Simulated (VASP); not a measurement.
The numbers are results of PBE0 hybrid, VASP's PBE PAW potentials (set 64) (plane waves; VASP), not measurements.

A VASP calculation is set up with these files.

### KPOINTS
```
Automatic mesh
0
Gamma
2 2 1
0 0 0
```

### INCAR
```
AEXX = 0.25
ALGO = Normal
EDIFF = 1E-6
ENCUT = 300
GGA = PE
HFRCUT = -1
ISIF = 2
ISMEAR = 0
ISYM = 3
LASPH = T
LCHARG = F
LHFCALC = T
LMAXMIX = 4
LREAL = F
LWAVE = F
NELM = 100
PREC = Accurate
PRECFOCK = Fast
SIGMA = 0.01
SYSTEM = CdI2
```

### POSCAR
```
CdI2
43.9864480
  0.0981537313   0.0000000000   0.0000000000
 -0.0490768657   0.0850036357   0.0000000000
  0.0000000000   0.0000000000   0.5000000000
Cd I
3 6
Direct
  0.6666670000   0.3333330000   0.3331200000
  0.3333330000   0.6666670000   0.6668800000
  0.0000000000   0.0000000000   0.0000000000
  0.3333330000   0.6666670000   0.0788700000
  0.6666670000   0.3333330000   0.9211300000
  0.3333330000   0.6666670000   0.4117000000
  0.6666670000   0.3333330000   0.5883000000
  0.0000000000   0.0000000000   0.2544000000
  0.0000000000   0.0000000000   0.7456000000
```

POTCAR, in this order: Cd I (PBE.64 set). Program: vasp_std.

### Question
What will the output report for the number of irreducible k-points (NKPTS), largest plane-wave count, number of space-group operations, FFT grid (NGX, NGY, NGZ)?

### Answer

```yaml
number of irreducible k-points (NKPTS): 2
largest_plane_wave_count: 4212
number_of_space_group_operations: 12
FFT grid (NGX, NGY, NGZ): 24 × 24 × 126
```

The structure comes from a computed database's CdI2 entry; how it stands against other phases isn't given here. The cell was not relaxed at this level. The k-mesh is coarse (spacing up to 0.84 per Å, 2π included), so the numbers may not be converged in it. The run is one of a series of settings (KPOINTS 2×2×1 Γ-centred mesh against the base run), some of them coarse on purpose.
